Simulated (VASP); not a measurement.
# LaP (F-43m) in VASP: a series of runs

Runs on LaP. Level: r2SCAN. Tasks: relaxation of cell and atoms.

Everything below comes from runs of VASP 6.6.1. Logs are shortened: lines on timing, memory, paths and dates and some standing lists are left out, and cuts for length are marked.

## (1) The cell of the first run

Symmetry: F-43m, No. 216, cubic system. Conventional cell: a = 6.440 Å, b = 6.440 Å, c = 6.440 Å, α = 90.00°, β = 90.00°, γ = 90.00°. La (site symmetry -43m) has 4 P at 2.79 Å within 3.7 Å. P (site symmetry -43m) has 4 La at 2.79 Å within 3.7 Å.

## (2) Relaxation of cell and atoms, r2SCAN, target pressure 5 GPa, at which the enthalpy is minimised

POSCAR reads:

```
LaP
1.0
    0.0000000000      3.2200000000      3.2200000000
    3.2200000000      0.0000000000      3.2200000000
    3.2200000000      3.2200000000      0.0000000000
La P
1 1
Direct
    0.0000000000      0.0000000000      0.0000000000
    0.2500000000      0.2500000000      0.2500000000
```

INCAR.step1 reads:

```
  PREC = Accurate
  ENCUT = 550
  ISMEAR = -1
  SIGMA = 0.05
  LREAL = False
  LASPH = True
  NELM = 200
  GGA = PE
  ALGO = Normal
  EDIFF = 1E-5
  LWAVE = True
  LCHARG = False
  GGA_COMPAT = False
  IBRION = 2
  ISIF = 3
  EDIFFG = -0.005
  NELMIN = 4
  NSW = 100
  LMAXMIX = 6
```

INCAR.step2 reads:

```
  PREC = Accurate
  ENCUT = 550
  EDIFF = 1E-7
  ISMEAR = -1
  SIGMA = 0.05
  LREAL = False
  LASPH = True
  NELM = 200
  ALGO = Normal
  ISIF = 3
  LWAVE = False
  LCHARG = False
  METAGGA = R2SCAN
  LMIXTAU = True
  IBRION = 2
  NSW = 80
  EDIFFG = -0.03
  PSTRESS = 50.0
  ISTART = 1
  GGA_COMPAT = False
  NELMIN = 4
  LMAXMIX = 6
```

KPOINTS reads:

```
regular mesh
0
Gamma
  6 6 6
```

Potentials or basis: VASP PAW PBE potentials, release 64 (La, P).

Command:

```
$ cat potpaw_PBE.64/La/POTCAR potpaw_PBE.64/P/POTCAR > POTCAR
$ cp INCAR.step1 INCAR
$ mpirun -np 1 vasp_std > vasp.out
$ cp INCAR.step2 INCAR
$ mpirun -np 1 vasp_std > vasp.out
```

OUTCAR:

```text
PREC = Accurate
   ENCUT = 550
   EDIFF = 1E-7
   ISMEAR = -1
   LREAL = False
   LASPH = True
   NELM = 200
   ISIF = 3
   METAGGA = R2SCAN
   IBRION = 2
   NSW = 80
   EDIFFG = -0.03
   PSTRESS = 50.0
   ISTART = 1
   NELMIN = 4

 ion  position               nearest neighbor table
   1  0.000  0.000  0.000-   2 2.79   2 2.79   2 2.79   2 2.79
   2  0.250  0.250  0.250-   1 2.79   1 2.79   1 2.79   1 2.79

  LATTYP: Found a face centered cubic cell.
 ALAT       =     6.4400000000

  Lattice vectors:

 A1 = (   0.0000000000,   3.2200000000,   3.2200000000)
 A2 = (   3.2200000000,   0.0000000000,   3.2200000000)
 A3 = (   3.2200000000,   3.2200000000,   0.0000000000)

Analysis of symmetry for initial positions (statically):
=====================================================================
 Subroutine PRICEL returns:
 Original cell was already a primitive cell.

 Routine SETGRP: Setting up the symmetry group for a
 face centered cubic supercell.

 Subroutine GETGRP returns: Found 24 space group operations
 (whereof 24 operations were pure point group operations)
 out of a pool of 48 trial point group operations.

The static configuration has the point symmetry T_d .

Analysis of symmetry for dynamics (positions and initial velocities):
=====================================================================
 Subroutine PRICEL returns:
 Original cell was already a primitive cell.

 Routine SETGRP: Setting up the symmetry group for a
 face centered cubic supercell.

 Subroutine GETGRP returns: Found 24 space group operations
 (whereof 24 operations were pure point group operations)
 out of a pool of 48 trial point group operations.

The dynamic configuration has the point symmetry T_d .

 Subroutine INISYM returns: Found 24 space group operations
 (whereof 24 operations are pure point group operations),
 and found     1 'primitive' translations

----------------------------------------------------------------------------------------

                                     Primitive cell

  volume of cell :      66.7725

  direct lattice vectors                    reciprocal lattice vectors
     0.000000000  3.220000000  3.220000000    -0.155279503  0.155279503  0.155279503
     3.220000000  0.000000000  3.220000000     0.155279503 -0.155279503  0.155279503
     3.220000000  3.220000000  0.000000000     0.155279503  0.155279503 -0.155279503

  length of vectors
[... 83 lines left out ...]
   PSTRESS=   50.0 pullay stress
   NELECT =      16.0000    total number of electrons
   NUPDOWN=      -1.0000    fix difference up-down
   EMIN   =  10.00;   EMAX   =-10.00  energy-range for DOS
   EFERMI =   0.00;   METHOD = LEGACY
   ISMEAR =    -1;   SIGMA  =   0.05  broadening in eV -4-tet -1-fermi 0-gaus
   EFERMI_NEDOS =   21; number of points for ismear=-14 and -15
   IALGO  =     38    algorithm
   IMIX   =      4    mixing-type and parameters
     AMIX     =   0.40;   BMIX     =  1.00
     AMIX_MAG =   1.60;   BMIX_MAG =  1.00
  volume/ion in A,a.u.               =      33.39       225.30
  Fermi-wavevector in a.u.,A,eV,Ry     =   1.016831  1.921533 14.067691  1.033946
  Thomas-Fermi vector in A             =   2.150198
   LORBIT       =      0    0 simple, 1 ext, 2 COOP (PROOUT), +10 PAW based schemes
   METAGGA = R2SCAN    functional components
   LHFCALC =     F    Hartree Fock is set to
   AEXX    =    0.0000 exact exchange contribution
   IVDW    =     0    specifies the selected vdW correction
   LEPSILON=     F    determine dielectric tensor
   LRPA    =     F    only Hartree local field effects (RPA)
 conjugate gradient relaxation of ions
 non-spin polarized calculation
  energy-cutoff  :      550.00
  volume of cell :       66.77
 maximum number of plane-waves:      1980
   NGX = 17   NGY = 17   NGZ = 17

 number of electron      15.9999999 magnetization

 Free energy of the ion-electron system (eV)
  ---------------------------------------------------
  ext. energy  EPLUGINS =         0.00000000
  ---------------------------------------------------
  free energy    TOTEN  =       -41.30515607 eV

  energy without entropy =      -41.30515606  energy(sigma->0) =      -41.30515607

 E-fermi :   5.1695     XC(G=0):  -9.0124

 val. band max:        4.3199079925   @ k =   0.5000   0.5000   0.0000
 cond. band min:       6.0216374665   @ k =  -0.3333   0.5000   0.1667
 fundamental gap:      1.7017294740
 Fermi energy:         5.1694686680

 k-point     1 :       0.0000    0.0000    0.0000
  band No.  band energies     occupation
      1     -28.3193      2.00000
      2     -11.5728      2.00000
      3     -11.5728      2.00000
      4     -11.5728      2.00000
      5      -4.6294      2.00000
      6       2.8213      2.00000
      7       2.8213      2.00000
      8       2.8213      2.00000
      9       6.5447      0.00000
     10       7.9241      0.00000
     11       7.9241      0.00000
     12       7.9242      0.00000
[... 211 lines left out ...]
 k-point    16 :      -0.3333    0.5000    0.1667
  band No.  band energies     occupation
      1     -28.2844      2.00000
      2     -12.0214      2.00000
      3     -11.7574      2.00000
      4     -11.7125      2.00000
      5      -3.6475      2.00000
      6       2.6063      2.00000
      7       3.7045      2.00000
      8       4.3142      2.00000
      9       6.0216      0.00000
     10       7.3484      0.00000
     11       7.7760      0.00000
     12       7.9113      0.00000

------------------------ aborting loop because EDIFF is reached ----------------------------------------

  FORCE on cell =-STRESS in cart. coord.  units (eV):
  Direction    XX          YY          ZZ          XY          YZ          ZX
  --------------------------------------------------------------------------------------
  -------------------------------------------------------------------------------------
  Total        2.0300250      2.0300250      2.0300250      0.0000000      0.0000000     -0.0000000
  in kB       48.7095764     48.7095764     48.7095764      0.0000000      0.0000000     -0.0000000
  external PRESSURE =      -1.2904236 kB  Pullay stress =      50.0000000 kB

 VOLUME and BASIS-vectors are now :
 -----------------------------------------------------------------------------
  energy-cutoff  :      550.00
  volume of cell :       66.77
      direct lattice vectors                 reciprocal lattice vectors
     0.000000000  3.220000000  3.220000000    -0.155279503  0.155279503  0.155279503
     3.220000000  0.000000000  3.220000000     0.155279503 -0.155279503  0.155279503
     3.220000000  3.220000000  0.000000000     0.155279503  0.155279503 -0.155279503

 POSITION                                       TOTAL-FORCE (eV/Angst)
 -----------------------------------------------------------------------------------
      0.00000      0.00000      0.00000         0.000000      0.000000      0.000000
      1.61000      1.61000      1.61000        -0.000000     -0.000000     -0.000000
 -----------------------------------------------------------------------------------
    total drift:                               -0.000000     -0.000000      0.000000

  FREE ENERGIE OF THE ION-ELECTRON SYSTEM (eV)
  ---------------------------------------------------
  free  energy   TOTEN  =       -41.3051560713 eV

  energy  without entropy=      -41.3051560593  energy(sigma->0) =      -41.30515607

  enthalpy is  TOTEN    =       -39.2213512780 eV   P V=        2.0838047933

 reached required accuracy - stopping structural energy minimisation
```

Run time: 1.8 min. Hardware: 1 thread of Intel Xeon 6975P-C (Granite Rapids), shared host; peak memory 0.23 GiB.

Results:

* Free energy: -41.3052 eV
* Pressure after relaxing: 4.9 GPa
* Band gap on the k mesh: 1.70 eV (least direct gap 1.71 eV)

Final structure:
```cif
data_structure
_symmetry_space_group_name_H-M 'P 1'
_symmetry_Int_Tables_number 1
_cell_length_a 4.5538
_cell_length_b 4.5538
_cell_length_c 4.5538
_cell_angle_alpha 60.000
_cell_angle_beta 60.000
_cell_angle_gamma 60.000
_cell_volume 66.77
loop_
_atom_site_label
_atom_site_type_symbol
_atom_site_fract_x
_atom_site_fract_y
_atom_site_fract_z
_atom_site_occupancy
La1 La 0.00000 0.00000 0.00000 1
P1 P 0.25000 0.25000 0.25000 1
```

Caveat: the relaxation stopped at its first step, so nothing moved; the cell is relaxed towards a set pressure, so the run minimises the enthalpy, not the energy; the PAW data sets were made with another functional, which shifts forces and pressure a little; spin-orbit coupling is left out, which moves the levels of the heavy elements.

## (3) Relaxation of cell and atoms, r2SCAN, target pressure 10 GPa, at which the enthalpy is minimised

POSCAR is that of step 2.

INCAR.step1 reads:

```
SYSTEM = LaP
  ALGO = Normal
  EDIFF = 1E-5
  EDIFFG = -0.005
  ENCUT = 550
  GGA = PE
  GGA_COMPAT = .FALSE.
  IBRION = 2
  ISIF = 3
  ISMEAR = -1
  LASPH = .TRUE.
  LCHARG = .FALSE.
  LMAXMIX = 6
  LREAL = .FALSE.
  LWAVE = .TRUE.
  NELM = 200
  NELMIN = 4
  NSW = 100
  PREC = Accurate
  SIGMA = 0.05
```

INCAR.step2 reads:

```
SYSTEM = LaP
  ALGO = Normal
  EDIFF = 1E-7
  EDIFFG = -0.03
  ENCUT = 550
  GGA_COMPAT = .FALSE.
  IBRION = 2
  ISIF = 3
  ISMEAR = -1
  ISTART = 1
  LASPH = .TRUE.
  LCHARG = .FALSE.
  LMAXMIX = 6
  LMIXTAU = .TRUE.
  LREAL = .FALSE.
  LWAVE = .FALSE.
  METAGGA = R2SCAN
  NELM = 200
  NELMIN = 4
  NSW = 80
  PREC = Accurate
  PSTRESS = 100.0
  SIGMA = 0.05
```

KPOINTS reads:

```
k-points
0
G
  6 6 6
  0 0 0
```

Potentials or basis: VASP PAW PBE potentials, release 64 (La, P).

Command:

```
$ cat potpaw_PBE.64/La/POTCAR potpaw_PBE.64/P/POTCAR > POTCAR
$ cp INCAR.step1 INCAR
$ mpirun -np 1 vasp_std > vasp.out
$ cp INCAR.step2 INCAR
$ mpirun -np 1 vasp_std > vasp.out
```

Wall time 3.3 min (1 thread of Intel Xeon 6975P-C (Granite Rapids), shared host); peak memory 0.24 GiB.

The run converged. Its results:

```
Free energy                                                : -41.1026 eV
Relaxed volume                                             : 31.15 Å³/atom
Relaxed cell                                               : a = 4.450 Å, b = 4.450 Å, c = 4.450 Å, α = 60.00°, β = 60.00°, γ = 60.00°
Space group after relaxing (to 0.1 Å)                      : F-43m (No. 216)
Energy change on relaxing (the run minimises the enthalpy) : +101.3 meV/atom
Ionic steps                                                : 3
Pressure after relaxing                                    : 9.9 GPa
Band gap on the k mesh                                     : 1.63 eV (least direct gap 1.66 eV)
```

The path:
```tsv
step	energy change (eV)	largest force (eV/Å)	pressure (GPa)	volume (Å³)
1	0.0000	0.0000	4.87	66.77
2	0.6602	0.0000	18.06	56.97
3	0.2025	0.0000	9.86	62.30
```

Final structure:
```xyz
2
Lattice="0.0000 3.1465 3.1465 3.1465 0.0000 3.1465 3.1465 3.1465 0.0000" Properties=species:S:1:pos:R:3 pbc="T T T"
La    0.0000    0.0000    0.0000
P     1.5733    1.5733    1.5733
```

Levels at points of the mesh, in eV from the valence-band top:
```tsv
k point	band 5	band 6	band 7	band 8	band 9	band 10	band 11	band 12
(0.00, 0.00, 0.00)	-9.14	-1.73	-1.73	-1.73	2.23	3.45	3.45	3.75
(0.50, 0.00, 0.00)	-8.31	-1.20	-1.20	-1.18	3.02	3.41	3.41	3.42
(0.50, 0.50, 0.00)	-8.00	-2.43	0.00	0.00	1.76	3.25	3.64	3.75
```

Caveat: the cell is relaxed towards a set pressure, so the run minimises the enthalpy, not the energy; the PAW data sets were made with another functional, which shifts forces and pressure a little; spin-orbit coupling is left out, which moves the levels of the heavy elements.

## (4) Relaxation of cell and atoms, r2SCAN, target pressure 20 GPa, at which the enthalpy is minimised

POSCAR is that of step 3.

INCAR.step1 reads:

```
ALGO = Normal ; EDIFF = 1E-5
EDIFFG = -0.005 ; ENCUT = 550
GGA = PE ; GGA_COMPAT = F
IBRION = 2 ; ISIF = 3
ISMEAR = -1 ; LASPH = T
LCHARG = F ; LMAXMIX = 6
LREAL = F ; LWAVE = T
NELM = 200 ; NELMIN = 4
NSW = 100 ; PREC = Accurate
SIGMA = 0.05
```

INCAR.step2 reads:

```
ALGO = Normal ; EDIFF = 1E-7
EDIFFG = -0.03 ; ENCUT = 550
GGA_COMPAT = F ; IBRION = 2
ISIF = 3 ; ISMEAR = -1
ISTART = 1 ; LASPH = T
LCHARG = F ; LMAXMIX = 6
LMIXTAU = T ; LREAL = F
LWAVE = F ; METAGGA = R2SCAN
NELM = 200 ; NELMIN = 4
NSW = 80 ; PREC = Accurate
PSTRESS = 200.0 ; SIGMA = 0.05
```

KPOINTS reads:

```
k-points
0
Gamma
  6 6 6
```

Command:

```
$ cat potpaw_PBE.64/La/POTCAR potpaw_PBE.64/P/POTCAR > POTCAR
$ cp INCAR.step1 INCAR
$ mpirun -np 1 vasp_std > vasp.out
$ cp INCAR.step2 INCAR
$ mpirun -np 1 vasp_std > vasp.out
```

Wall time 4.1 min (1 thread of Intel Xeon 6975P-C (Granite Rapids), shared host); peak memory 0.24 GiB.

It converged, with:

- Free energy: -40.5119 eV
- Relaxed volume: 27.93 Å³/atom
- Relaxed cell: a = 4.291 Å, b = 4.291 Å, c = 4.291 Å, α = 60.00°, β = 60.00°, γ = 60.00°
- Space group after relaxing (to 0.1 Å): F-43m (No. 216)
- Energy change on relaxing (the run minimises the enthalpy): +396.6 meV/atom
- Ionic steps: 5
- Pressure after relaxing: 20.1 GPa
- Band gap on the k mesh: 1.39 eV (least direct gap 1.62 eV)

The path:
```csv
step,energy change (eV),largest force (eV/Å),pressure (GPa),volume (Å³)
1,0.0000,0.0000,4.87,66.77
2,4.6924,0.0000,71.17,40.70
3,0.6638,0.0000,18.11,56.94
4,0.7681,0.0000,19.75,56.05
5,0.7932,0.0000,20.14,55.85
```

Final structure:
```
CELL_PARAMETERS angstrom
0.00000 3.03388 3.03388
3.03388 0.00000 3.03388
3.03388 3.03388 0.00000
ATOMIC_POSITIONS crystal
La 0.00000 0.00000 0.00000
P 0.25000 0.25000 0.25000
```

Levels at points of the mesh, in eV from the valence-band top:
```csv
k point,band 6,band 7,band 8,band 9,band 10,band 11
"(0.00, 0.00, 0.00)",-2.15,-2.15,-2.15,2.18,3.36,3.36
"(0.50, 0.00, 0.00)",-1.54,-1.54,-1.21,3.01,3.44,3.44
"(0.50, 0.50, 0.00)",-2.91,0.00,0.00,1.66,3.30,3.75
```

Caveat: the cell is relaxed towards a set pressure, so the run minimises the enthalpy, not the energy; the volume moved by over 15 % at a fixed basis, so the end points are rough; the PAW data sets were made with another functional, which shifts forces and pressure a little; spin-orbit coupling is left out, which moves the levels of the heavy elements. A k mesh can miss the band edges.

## (5) The runs side by side

| cell | gap on the mesh (eV) | pressure (GPa) |
| --- | --- | --- |
| relaxed to 5 GPa | 1.70 | 4.9 |
| relaxed to 10 GPa | 1.63 | 9.9 |
| relaxed to 20 GPa | 1.39 | 20.1 |

Alike in all rows: task relaxation of cell and atoms; level r2SCAN; potentials or basis VASP PAW PBE potentials, release 64 (La, P); no spin polarisation; k mesh 6 × 6 × 6; cutoff (eV) 550; smearing fermi-dirac 0.05 eV.

Caveats: the cell is relaxed towards a set pressure, so the run minimises the enthalpy, not the energy; the PAW data sets were made with another functional, which shifts forces and pressure a little; spin-orbit coupling is left out, which moves the levels of the heavy elements; the relaxation stopped at its first step, so nothing moved (at least some runs); the volume moved by over 15 % at a fixed basis, so the end points are rough (at least some runs).

Absolute energies hang on the potentials; compare differences alone.
